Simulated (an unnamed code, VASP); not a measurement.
**Cross-check of SiC between VASP and the unnamed code**

Wanted: the spread between two codes on one cell, functional and k mesh. The cell is taken from a series of runs on this material, whose earlier steps may have relaxed, scaled, displaced or heated it; both programs get it as it stands.

Main program and level: unnamed code; plane waves, with VASP 6.6.1 beside it; r2SCAN.

### Step 1. The starting structure

It takes space group P6_3mc (No. 186, hexagonal). Conventional cell: a = 3.080 Å, b = 3.080 Å, c = 10.059 Å, α = 90.00°, β = 90.00°, γ = 120.00°. Si has 4 C at 1.89 Å nearest. Nearest to Si lie 4 C at 1.89 Å. Nearest to C lie 4 Si at 1.89 Å. Nearest to C lie 4 Si at 1.89 Å. Farther neighbours are not listed.

As a file:

```cif
data_structure
_symmetry_space_group_name_H-M 'P 1'
_symmetry_Int_Tables_number 1
_cell_length_a 3.0800
_cell_length_b 3.0800
_cell_length_c 10.0592
_cell_angle_alpha 90.000
_cell_angle_beta 90.000
_cell_angle_gamma 120.000
_cell_volume 82.64
loop_
_atom_site_label
_atom_site_type_symbol
_atom_site_fract_x
_atom_site_fract_y
_atom_site_fract_z
_atom_site_occupancy
Si1 Si 0.66667 0.33333 0.00000 1
Si2 Si 0.00000 0.00000 0.25000 1
Si3 Si 0.33333 0.66667 0.50000 1
Si4 Si 0.00000 0.00000 0.75000 1
C5 C 0.66667 0.33333 0.18750 1
C6 C 0.00000 0.00000 0.43750 1
C7 C 0.33333 0.66667 0.68750 1
C8 C 0.00000 0.00000 0.93750 1
```

### Step 2. VASP: relaxation of cell and atoms, r2SCAN

The relaxed volume is the usual yardstick between codes: in a stiff, nearly cubic crystal its relative difference is about their pressure difference at one cell divided by the bulk modulus.

Lines of VASP's logs that name or quote its potential files are left out.

Contents of INCAR:

```
SYSTEM = SiC
PREC = Accurate
ENCUT = 660
EDIFF = 1E-07
NELM = 120
ISMEAR = -1
SIGMA = 0.02
LREAL = .FALSE.
ALGO = Normal
METAGGA = R2SCAN
LASPH = .TRUE.
NBANDS = 24
LORBIT = 11
LWAVE = .FALSE.
LCHARG = .FALSE.
ISIF = 3
IBRION = 2
NSW = 80
EDIFFG = -0.005
GGA_COMPAT = .FALSE.
NELMIN = 4
EFERMI = MIDGAP
LMIXTAU = .TRUE.
KPAR = 2
```

Contents of POSCAR:

```
SiC
1.0
    3.0800000000      0.0000000000      0.0000000000
   -1.5400000000      2.6673582400      0.0000000000
    0.0000000000      0.0000000000     10.0592378800
Si C
4 4
Direct
    0.6666666567      0.3333333233      0.0000000000
    0.9999999900      0.9999999900      0.2500000000
    0.3333333233      0.6666666567      0.5000000000
    0.9999999900      0.9999999900      0.7500000000
    0.6666666567      0.3333333233      0.1875000000
    0.9999999900      0.9999999900      0.4375000000
    0.3333333233      0.6666666567      0.6875000000
    0.9999999900      0.9999999900      0.9375000000
```

Contents of KPOINTS:

```
Automatic mesh
0
Gamma
12 12 4
0 0 0
```

PAW data sets: Si and C (PBE family, release 64).

Command:

```console
> mpirun -np 2 vasp_std
```

Numbers of over 12 decimals in the logs are rounded to 6 here.

The program printed:

```text
[banner, memory and clock lines left out]
running    2 mpi-ranks, on    1 nodes
 distrk:  each k-point on    1 cores,    2 groups
 distr:  one band on    1 cores,    1 groups

 POSCAR found type information on POSCAR SiC
 POSCAR found :  2 types and       8 ions
|                                                                             |
|               ----> ADVICE to this user running VASP <----                  |
|                                                                             |
|     You enforced a specific xc type in the INCAR file but a different       |
|     [... a line on the potential file left out ...]
|     I HOPE YOU KNOW WHAT YOU ARE DOING!                                     |
|                                                                             |

 LDA part: xc-table for (None), standard interpolation
 POSCAR, INCAR and KPOINTS ok, starting setup
 FFT: planning ... GRIDC
 FFT: planning ... GRID_SOFT
 FFT: planning ... GRID
 WAVECAR not read
 entering main loop
       N       E                     dE             d eps       ncg     rms          rms(c)
DAV:   1     0.733752829809E+02    0.73375E+02   -0.17206E+04  2736   0.149E+03
DAV:   2    -0.817151381166E+02   -0.15509E+03   -0.14490E+03  3752   0.226E+02
DAV:   3    -0.892193559544E+02   -0.75042E+01   -0.74492E+01  3648   0.469E+01
DAV:   4    -0.893197782196E+02   -0.10042E+00   -0.10032E+00  3552   0.633E+00
DAV:   5    -0.893217051333E+02   -0.19269E-02   -0.19265E-02  3616   0.834E-01    0.184E+01
DAV:   6    -0.810392120414E+02    0.82825E+01   -0.20375E+01  3440   0.215E+01    0.105E+01
DAV:   7    -0.767581757760E+02    0.42810E+01   -0.15172E+00  3528   0.783E+00    0.417E+00
DAV:   8    -0.773323216733E+02   -0.57415E+00   -0.10316E+00  3360   0.715E+00    0.252E+00
DAV:   9    -0.768485752199E+02    0.48375E+00   -0.28438E-01  3120   0.460E+00    0.108E+00
DAV:  10    -0.773021966892E+02   -0.45362E+00   -0.23085E-01  3016   0.414E+00    0.605E-01
DAV:  11    -0.773095628492E+02   -0.73662E-02   -0.27387E-02  3248   0.157E+00    0.204E-01
DAV:  12    -0.773212671819E+02   -0.11704E-01   -0.11700E-02  3328   0.970E-01    0.185E-01
DAV:  13    -0.773225671817E+02   -0.13000E-02   -0.46063E-04  3472   0.180E-01    0.115E-01
DAV:  14    -0.773230375477E+02   -0.47037E-03   -0.31406E-04  3528   0.119E-01    0.222E-02
DAV:  15    -0.773243194599E+02   -0.12819E-02   -0.64032E-04  3008   0.231E-01    0.120E-02
DAV:  16    -0.773243098250E+02    0.96349E-05   -0.27032E-05  3632   0.428E-02    0.123E-02
DAV:  17    -0.773243991800E+02   -0.89355E-04   -0.14843E-05  3168   0.371E-02    0.125E-02
DAV:  18    -0.773244539000E+02   -0.54720E-04   -0.11093E-05  3056   0.293E-02    0.497E-03
DAV:  19    -0.773244530519E+02    0.84813E-06   -0.41552E-06  3560   0.149E-02    0.264E-03
DAV:  20    -0.773244550915E+02   -0.20396E-05   -0.29536E-07  2888   0.471E-03    0.155E-03
DAV:  21    -0.773244548460E+02    0.24544E-06   -0.61396E-08  1840   0.170E-03    0.800E-04
DAV:  22    -0.773244552258E+02   -0.37977E-06   -0.60611E-08  1800   0.148E-03    0.296E-04
DAV:  23    -0.773244550580E+02    0.16784E-06   -0.40826E-08  1768   0.194E-03    0.142E-04
DAV:  24    -0.773244551426E+02   -0.84670E-07   -0.60851E-09  1712   0.583E-04
   1 F= -.77324455E+02 E0= -.77324455E+02  d E =-.773245E+02
[...]
2 F= -.77324014E+02 E0= -.77324014E+02  d E =0.440761E-03
[...]
3 F= -.77326315E+02 E0= -.77326315E+02  d E =-.185998E-02
[...]
4 F= -.77326365E+02 E0= -.77326365E+02  d E =-.499325E-04
 trial-energy change:   -0.000050  1 .order   -0.000050   -0.000215    0.000116
 step:   0.5813(harm=  0.5813)  dis= 0.00051  next Energy=   -77.326385 (dE=-0.700E-04)
 bond charge predicted
       N       E                     dE             d eps       ncg     rms          rms(c)
DAV:   1    -0.773263857969E+02   -0.20826E-04   -0.24913E-03  2888   0.322E-01    0.178E-02
DAV:   2    -0.773263851316E+02    0.66535E-06   -0.40133E-05  3648   0.402E-02    0.641E-03
DAV:   3    -0.773263847674E+02    0.36419E-06   -0.34830E-06  3288   0.146E-02    0.322E-03
DAV:   4    -0.773263846061E+02    0.16129E-06   -0.22842E-06  3504   0.999E-03    0.184E-03
DAV:   5    -0.773263851712E+02   -0.56516E-06   -0.49351E-07  3152   0.579E-03    0.639E-04
DAV:   6    -0.773263852487E+02   -0.77473E-07   -0.34894E-08  1808   0.137E-03
   5 F= -.77326385E+02 E0= -.77326385E+02  d E =-.701303E-04
 curvature:  -0.30 expect dE=-0.492E-06 dE for cont linesearch -0.212E-08
 trial: gam=-0.00000 g(F)=  0.481E-06 g(S)=  0.116E-05 ort = 0.133E-05 (trialstep = 0.832E+00)
 search vector abs. value=  0.164E-05
 reached required accuracy - stopping structural energy minimisation
```

From OUTCAR (step 2):

```text
ion  position               nearest neighbor table
   1  0.667  0.333  0.000-   8 1.89   8 1.89   8 1.89   5 1.89   2 3.08   4 3.08   4 3.08   2 3.08
                             4 3.08   2 3.08
   2  1.000  1.000  0.250-   5 1.89   5 1.89   5 1.89   6 1.89   1 3.08   3 3.08   1 3.08   3 3.08
                             3 3.08   1 3.08
   3  0.333  0.667  0.500-   6 1.89   6 1.89   6 1.89   7 1.89   4 3.08   2 3.08   4 3.08   2 3.08
                             2 3.08   4 3.08
   4  1.000  1.000  0.750-   7 1.89   7 1.89   7 1.89   8 1.89   1 3.08   3 3.08   1 3.08   3 3.08
                             3 3.08   1 3.08
   5  0.667  0.333  0.188-   2 1.89   2 1.89   2 1.89   1 1.89
   6  1.000  1.000  0.438-   3 1.89   3 1.89   3 1.89   2 1.89
   7  0.333  0.667  0.688-   4 1.89   4 1.89   4 1.89   3 1.89
   8  1.000  1.000  0.938-   1 1.89   1 1.89   1 1.89   4 1.89

  LATTYP: Found a hexagonal cell.
 ALAT       =     3.0800000000
 C/A-ratio  =     3.2659863247

 Subroutine GETGRP returns: Found 12 space group operations
 (whereof  6 operations were pure point group operations)

The static configuration has the point symmetry C_3v.
 The point group associated with its full space group is C_6v.

 Found     57 irreducible k-points:

   k-points           NKPTS =     57   k-points in BZ     NKDIM =     57   number of bands    NBANDS=     24

   dimension x,y,z NGX =    28 NGY =   28 NGZ =   84
   dimension x,y,z NGXF=    56 NGYF=   56 NGZF=  168

   ENCUT  =  660.0 eV  48.51 Ry    6.96 a.u.   6.45  6.45 21.07*2*pi/ulx,y,z

   NELECT =      32.0000    total number of electrons

 k-points in reciprocal lattice and weights: Automatic mesh
   0.00000000  0.00000000  0.00000000       0.002
   0.08333333  0.00000000  0.00000000       0.010
   0.16666667  0.00000000  0.00000000       0.010
   0.25000000  0.00000000  0.00000000       0.010
   0.33333333  0.00000000  0.00000000       0.010
   0.41666667  0.00000000  0.00000000       0.010
   0.50000000  0.00000000  0.00000000       0.005
   0.08333333  0.08333333  0.00000000       0.010
   0.16666667  0.08333333  0.00000000       0.021
[...]
0.33333333  0.25000000  0.50000000       0.021
   0.33333333  0.33333333  0.50000000       0.003

 average (electrostatic) potential at core
       1 -83.3082       2 -83.2681       3 -83.3082       4 -83.2681       5 -46.6031
       6 -46.6659       7 -46.6031       8 -46.6659

 E-fermi :   9.3933

 k-point     1 :       0.0000    0.0000    0.0000
  band No.  band energies     occupation
    ...
     12       7.4743      2.00000
     13       7.4743      2.00000
     14       8.0353      2.00000
     15       8.0871      2.00000
     16       8.0871      2.00000
     17      13.7705      0.00000
     18      14.3628      0.00000
     19      15.0020      0.00000
     20      15.0163      0.00000
     21      15.6121      0.00000
    ...

 k-point     2 :       0.0833    0.0000    0.0000
  band No.  band energies     occupation
    ...
     12       7.1818      2.00000
     13       7.2938      2.00000
     14       7.6138      2.00000
     15       7.9511      2.00000
     16       8.0330      2.00000
     17      14.1071      0.00000
     18      14.6603      0.00000
     19      14.8905      0.00000
     20      15.2074      0.00000
     21      15.5365      0.00000
    ...

 k-point     3 :       0.1667    0.0000    0.0000
  band No.  band energies     occupation
    ...
     12       6.4892      2.00000
     13       6.8040      2.00000
     14       6.8681      2.00000
     15       7.6889      2.00000
     16       7.8274      2.00000
     17      13.3805      0.00000
     18      14.1058      0.00000
     19      14.3777      0.00000
     20      15.5127      0.00000
     21      15.8624      0.00000
    ...

  Total        0.0045866      0.0045866      0.0122557      0.0000000      0.0000000      0.0000000
  in kB        0.0890705      0.0890705      0.2380042      0.0000000      0.0000000      0.0000000
  external PRESSURE =       0.1387151 kB  Pullay stress =       0.0000000 kB

  energy-cutoff  :      660.00
  volume of cell :       82.50
      direct lattice vectors                 reciprocal lattice vectors
     3.075737469  0.000000000  0.000000000     0.325125278  0.187711167  0.000000000
    -1.537868735  2.663666780  0.000000000     0.000000000  0.375422334  0.000000000
    -0.000000000  0.000000000 10.070129560     0.000000000  0.000000000  0.099303588

 POSITION                                       TOTAL-FORCE (eV/Angst)
 -----------------------------------------------------------------------------------
      1.53787      0.88789     10.06924         0.000000     -0.000000     -0.001053
      1.53787      2.66367      2.51604        -0.000000     -0.000000      0.001877
     -0.00000      1.77578      5.03418         0.000000     -0.000000     -0.001053
      1.53787      2.66367      7.55111        -0.000000      0.000000      0.001877
      1.53787      0.88789      1.89265         0.000000     -0.000000     -0.000321
      1.53787      2.66367      4.40355        -0.000000      0.000000     -0.000503
     -0.00000      1.77578      6.92772        -0.000000     -0.000000     -0.000321
      1.53787      2.66367      9.43862         0.000000      0.000000     -0.000503
 -----------------------------------------------------------------------------------
    total drift:                                0.000019      0.000033     -0.000807

  FREE ENERGIE OF THE ION-ELECTRON SYSTEM (eV)
  ---------------------------------------------------
  free  energy   TOTEN  =       -77.3263852487 eV

  energy  without entropy=      -77.3263852487  energy(sigma->0) =      -77.32638525

 reached required accuracy - stopping structural energy minimisation

 total charge
# of ion       s       p       d       tot
------------------------------------------
    1        0.702   0.981   0.000   1.683
    2        0.703   0.979   0.000   1.682
    3        0.702   0.981   0.000   1.683
    4        0.703   0.979   0.000   1.682
    5        0.849   1.720   0.000   2.569
    6        0.849   1.718   0.000   2.567
    7        0.849   1.720   0.000   2.569
    8        0.849   1.718   0.000   2.567
--------------------------------------------------
tot          6.206  10.796   0.000  17.002

[... 3 further parts left out ...]
```

(Part 1 of 2 ends here.)

[Lines on the potential files, build, host, timing and source positions are cut from VASP's logs without a mark.]

[Logs are printed without paths, hosts, clocks, repeated set-up lines and the standing remarks that a program may print on its own settings, such as how far it seeks lower states.]

[Hosts, paths, dates, database ids (printed as entryN), source tags and the programs' standing remarks are cut or masked in the printed files.]

[VASP runs that did not converge can be left out without a line of their own.]
